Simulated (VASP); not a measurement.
Input:

```
CELL_PARAMETERS angstrom
     -1.49397     1.49397     1.49397
      1.49397    -1.49397     1.49397
      1.49397     1.49397    -1.49397
ATOMIC_POSITIONS crystal
  V  0.00000 0.00000 0.00000
```

Level of theory: PBE GGA, VASP's PBE PAW potentials (set 64) (plane waves; VASP). Run with 480 eV cut-off, 16×16×16 Γ-centred mesh, first-order Methfessel-Paxton smearing of 0.10 eV, potentials V_sv.

Stress in GPa, positive for a compressed cell; the cube axes lie along x, y and z, and the ions stay on their sites.

```tsv
strain	σxx	σyy	σzz
none	1.63	1.63	1.63
εyy = -2.0 %	4.88	6.83	4.88
εxx = -1.5 %	5.41	4.06	4.06
εxx = -2.0 %, εyy = -2.0 %	10.56	10.56	8.24
εyy = -1.5 %, εzz = -1.5 %	6.57	8.11	8.11
```

Task: Fit C11 and C12 to these rows, and predict the stress for εxx = +1.5 %, εyy = +1.5 %.

Result: Least squares on Δσ_i = −C11 ε_i − C12 (ε_j + ε_k) over all components shown gives C11 = 269 GPa and C12 = 166 GPa, and so σxx, σyy, σzz = -4.90, -4.90, -3.35 GPa. The run gave -4.06, -4.06, -2.75 GPa; the difference holds the non-linear terms and numerical noise.

Left out are shears, moved atoms, failed runs and, from the fit, strains over 2.5 %.

The compound is V in the bcc structure. The run is not spin-polarised, so no magnetic state was tried.
